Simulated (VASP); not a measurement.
OSZICAR of a VASP run on TePb (space group Fm-3m):

OSZICAR:
```
       N       E                     dE             d eps       ncg     rms          rms(c)
DAV:   1     0.113265663284E+03    0.11327E+03   -0.66682E+03    56   0.770E+02
DAV:   2    -0.231518783491E+01   -0.11558E+03   -0.11424E+03    68   0.265E+02
DAV:   3    -0.867565337378E+01   -0.63605E+01   -0.63494E+01    62   0.653E+01
DAV:   4    -0.877280868189E+01   -0.97155E-01   -0.97129E-01    68   0.111E+01
DAV:   5    -0.877612327583E+01   -0.33146E-02   -0.33146E-02    62   0.169E+00    0.338E+00
DAV:   6    -0.867555614392E+01    0.10057E+00   -0.27305E-01    56   0.360E+00    0.195E+00
DAV:   7    -0.867284433658E+01    0.27118E-02   -0.58848E-02    62   0.134E+00    0.927E-01
DAV:   8    -0.867328074265E+01   -0.43641E-03   -0.83739E-03    56   0.910E-01
   1 F= -.86732807E+01 E0= -.86732807E+01  d E =-.867328E+01
       N       E                     dE             d eps       ncg     rms          rms(c)
DAV:   1    -0.165559786245E+02   -0.78831E+01   -0.19617E+02    68   0.192E+02    0.164E+01
DAV:   2    -0.966395220822E+01    0.68920E+01   -0.17158E+01    68   0.991E+01    0.512E+00
DAV:   3    -0.880679685870E+01    0.85716E+00   -0.32419E+00    68   0.289E+01    0.101E+00
DAV:   4    -0.880980061888E+01   -0.30038E-02   -0.12391E-01    64   0.316E+00    0.113E+00
DAV:   5    -0.881587252956E+01   -0.60719E-02   -0.63818E-03    76   0.638E-01    0.657E-01
DAV:   6    -0.881794975540E+01   -0.20772E-02   -0.57251E-03    56   0.893E-01    0.917E-02
DAV:   7    -0.881793542395E+01    0.14331E-04   -0.21687E-04    28   0.202E-01
   2 F= -.88179354E+01 E0= -.88179354E+01  d E =-.144655E+00
       N       E                     dE             d eps       ncg     rms          rms(c)
DAV:   1    -0.952975634247E+01   -0.71181E+00   -0.22220E+01    68   0.863E+01    0.460E+00
DAV:   2    -0.896469534432E+01    0.56506E+00   -0.10750E+00    68   0.178E+01    0.166E+00
DAV:   3    -0.885588061169E+01    0.10881E+00   -0.43419E-01    68   0.104E+01    0.302E-01
DAV:   4    -0.885584997819E+01    0.30633E-04   -0.60426E-03    56   0.645E-01
   3 F= -.88558500E+01 E0= -.88558500E+01  d E =-.182569E+00
       N       E                     dE             d eps       ncg     rms          rms(c)
DAV:   1    -0.895751145925E+01   -0.10163E+00   -0.35288E+00    68   0.323E+01    0.183E+00
DAV:   2    -0.886524031872E+01    0.92271E-01   -0.17409E-01    68   0.711E+00    0.643E-01
DAV:   3    -0.884828818987E+01    0.16952E-01   -0.68627E-02    68   0.407E+00    0.153E-01
DAV:   4    -0.884830017306E+01   -0.11983E-04   -0.85053E-04    28   0.251E-01
   4 F= -.88483002E+01 E0= -.88483002E+01  d E =-.175019E+00
       N       E                     dE             d eps       ncg     rms          rms(c)
DAV:   1    -0.886234655882E+01   -0.14058E-01   -0.31623E-01    68   0.934E+00    0.561E-01
DAV:   2    -0.885336480903E+01    0.89817E-02   -0.17785E-02    62   0.229E+00    0.215E-01
DAV:   3    -0.885178101695E+01    0.15838E-02   -0.61416E-03    44   0.124E+00    0.246E-02
DAV:   4    -0.885179810933E+01   -0.17092E-04   -0.22821E-04    28   0.129E-01
   5 F= -.88517981E+01 E0= -.88517981E+01  d E =-.178517E+00
       N       E                     dE             d eps       ncg     rms          rms(c)
DAV:   1    -0.886883556372E+01   -0.17055E-01   -0.43553E-01    68   0.110E+01    0.662E-01
DAV:   2    -0.885669113320E+01    0.12144E-01   -0.23637E-02    68   0.269E+00    0.231E-01
DAV:   3    -0.885456189750E+01    0.21292E-02   -0.82825E-03    50   0.145E+00    0.411E-02
DAV:   4    -0.885458148625E+01   -0.19589E-04   -0.24886E-04    28   0.131E-01
   6 F= -.88545815E+01 E0= -.88545815E+01  d E =-.181301E+00
       N       E                     dE             d eps       ncg     rms          rms(c)
DAV:   1    -0.885897415659E+01   -0.44123E-02   -0.10964E-01    68   0.557E+00    0.338E-01
DAV:   2    -0.885592510133E+01    0.30491E-02   -0.57635E-03    44   0.134E+00    0.118E-01
DAV:   3    -0.885537928409E+01    0.54582E-03   -0.21522E-03    28   0.741E-01
   7 F= -.88553793E+01 E0= -.88553793E+01  d E =-.182099E+00
       N       E                     dE             d eps       ncg     rms          rms(c)
DAV:   1    -0.885572100953E+01    0.20409E-03   -0.60322E-03    44   0.141E+00    0.780E-02
DAV:   2    -0.885556275009E+01    0.15826E-03   -0.28792E-04    28   0.316E-01
   8 F= -.88555628E+01 E0= -.88555628E+01  d E =-.183466E-03
       N       E                     dE             d eps       ncg     rms          rms(c)
DAV:   1    -0.885753531217E+01   -0.18143E-02   -0.49143E-02    68   0.377E+00    0.231E-01
DAV:   2    -0.885605411061E+01    0.14812E-02   -0.27702E-03    44   0.930E-01    0.810E-02
DAV:   3    -0.885579019763E+01    0.26391E-03   -0.10474E-03    28   0.517E-01
   9 F= -.88557902E+01 E0= -.88557902E+01  d E =-.410914E-03
       N       E                     dE             d eps       ncg     rms          rms(c)
DAV:   1    -0.885582673705E+01    0.22737E-03   -0.47220E-04    28   0.417E-01    0.230E-02
DAV:   2    -0.885581865763E+01    0.80794E-05   -0.39037E-05    28   0.924E-02
  10 F= -.88558187E+01 E0= -.88558187E+01  d E =-.284600E-04
       N       E                     dE             d eps       ncg     rms          rms(c)
DAV:   1    -0.885596118959E+01   -0.13445E-03   -0.32096E-03    44   0.980E-01    0.592E-02
DAV:   2    -0.885586707945E+01    0.94110E-04   -0.17749E-04    28   0.251E-01
  11 F= -.88558671E+01 E0= -.88558671E+01  d E =-.768818E-04
       N       E                     dE             d eps       ncg     rms          rms(c)
DAV:   1    -0.885630984070E+01   -0.34865E-03   -0.11973E-02    44   0.188E+00    0.113E-01
DAV:   2    -0.885593941913E+01    0.37042E-03   -0.73344E-04    28   0.507E-01
  12 F= -.88559394E+01 E0= -.88559394E+01  d E =-.149221E-03
       N       E                     dE             d eps       ncg     rms          rms(c)
DAV:   1    -0.885757731781E+01   -0.12675E-02   -0.48714E-02    68   0.377E+00    0.235E-01
DAV:   2    -0.885603478182E+01    0.15425E-02   -0.28731E-03    44   0.946E-01    0.833E-02
DAV:   3    -0.885575975831E+01    0.27502E-03   -0.10871E-03    28   0.527E-01
  13 F= -.88557598E+01 E0= -.88557598E+01  d E =0.304393E-04
```

Task: Which electronic solver shows in the log?

Result: It is blocked Davidson (ALGO = Normal, or the opening steps of other solvers). The INCAR had ALGO = Normal.

Task: Can the final energy be trusted as converged?

Result: Only within its own settings. The electronic and ionic loops met their thresholds, but that doesn't show the energy to be converged in k-mesh or cut-off, and both are coarse here. The run stopped with EDIFF = 1E-03, NELM = 100, NSW = 50 and EDIFFG = -0.01 after 13 ionic steps (PBEsol GGA, plane waves, VASP's PBE PAW potentials (set 64)). At this cut-off the stress carries a Pulay error, which pulls relaxed volumes low.  Energy and stress use the plane-wave basis of the starting cell.

The structure comes from a computed database's TePb entry; how it stands against other phases isn't given here. This run relaxes it. Symmetry was kept, so distortions that lower it aren't found. The k-mesh is coarse (spacing up to 0.86 per Å, 2π included), so the numbers may not be converged in it. The run is one of a series of settings (EDIFF = 1E-03, EDIFFG = -0.01, ENCUT = 240, IBRION = 2, ISIF = 3, NSW = 50, KPOINTS 2×2×2 Γ-centred mesh shifted by (0.5, 0.5, 0.5) against the base run), some of them coarse on purpose.
